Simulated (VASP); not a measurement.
# GeSiH₄O₂: harmonic vibrations of a molecule

GeSiH₄O₂, molecule in box, 8 atoms in the cell. PBE, harmonic vibrations; PAW potentials O, Ge_d, Si, H (PBE set).

## Input

INCAR.step1:
```
ALGO     = Normal         # electronic algorithm
EDIFF    = 1E-8           # SCF threshold, eV
EDIFFG   = -0.005         # ionic threshold
ENCUT    = 400            # plane-wave cutoff, eV
IBRION   = 2              # ionic algorithm
ISIF     = 2              # what is computed and relaxed
ISMEAR   = 0              # smearing method
ISYM     = 0            
LASPH    = True           # aspherical terms in the spheres
LCHARG   = False          # write CHGCAR
LREAL    = False          # projectors in reciprocal space
LWAVE    = False          # write WAVECAR
NELM     = 100            # most SCF steps
NSW      = 150            # ionic steps
POTIM    = 0.5            # step
PREC     = Accurate       # precision mode
SIGMA    = 0.01           # smearing width, eV
```

INCAR.step2, as INCAR.step1 but for:
```
- EDIFFG = -0.005
- IBRION = 2
- ISIF = 2
- NSW = 150
- POTIM = 0.5
+ IBRION = 5
+ NFREE = 2
+ NSW = 1
+ POTIM = 0.015
```

KPOINTS:
```
k-points
0
Gamma
  1 1 1
```

POSCAR.step1:
```
SiGeH4O2
1.0
   13.0000000000      0.0000000000      0.0000000000
    0.0000000000     14.0000000000      0.0000000000
    0.0000000000      0.0000000000     12.0000000000
O Ge Si H
2 1 1 4
Direct
    0.6257038500      0.6675000000      0.4970583300
    0.5237192300      0.5028500000      0.4871833300
    0.6421500000      0.5530214300      0.4361500000
    0.4622269200      0.4007571400      0.4798833300
    0.5624038500      0.6726428600      0.5384833300
    0.3598500000      0.4158357100      0.4277250000
    0.5209730800      0.3303571400      0.4118750000
    0.4479423100      0.3613500000      0.5937916700
```

Commands (each step's output is kept before the next begins):
```
cat potpaw_PBE.64/O/POTCAR potpaw_PBE.64/Ge_d/POTCAR potpaw_PBE.64/Si/POTCAR potpaw_PBE.64/H/POTCAR > POTCAR
cp INCAR.step1 INCAR
cp POSCAR.step1 POSCAR
mpirun -np 8 vasp_gam > vasp.out
cp CONTCAR POSCAR
cp INCAR.step2 INCAR
mpirun -np 8 vasp_gam > vasp.out
```

## Result

- Vibrations (cm⁻¹; a negative value is imaginary): 3686, 2173, 2171, 2147, 962, 932, 927, 923, 799, 714, 701, 637, 483, 454, 217, 91, 84, 55
- Zero-point energy (eV): 1.126
- Translations and rotations, which should read zero (cm⁻¹): -17, -15, -7, 5, 8, 18
- Vibrational entropy at 298 K (meV/K): 0.745
- Displaced cells: 48
- Ionic steps, all stages: 114
- Electronic steps, all stages: 1949

VASP 6.6.1 took 3378 s on 8 cores (AMD EPYC 7R43 (Zen 3)), a shared host.
